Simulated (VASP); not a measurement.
```
CELL_PARAMETERS angstrom
      0.00000     2.07000     2.07000
      2.07000     0.00000     2.07000
      2.07000     2.07000     0.00000
ATOMIC_POSITIONS crystal
  V  0.00000 0.00000 0.00000
  N  0.50000 0.50000 0.50000
```

All values below come from PBE GGA, VASP's PBE PAW potentials (set 64) (plane waves; VASP). Run with 520 eV cut-off, 11×11×11 Γ-centred mesh, first-order Methfessel-Paxton smearing of 0.10 eV, potentials V_sv N.

Task: Give the stress tensor in GPa (positive for a compressed cell).

Result: 
```
-4.51   0.00   0.00
 0.00  -4.51   0.00
 0.00   0.00  -4.51
```
The pressure is its mean diagonal, -4.51 GPa.

The compound is VN in the rock salt structure, which distorts at low temperature. The cell was not relaxed at this level. The run is not spin-polarised, so no magnetic state was tried. VASP warned that the highest band is occupied, so more bands are needed.
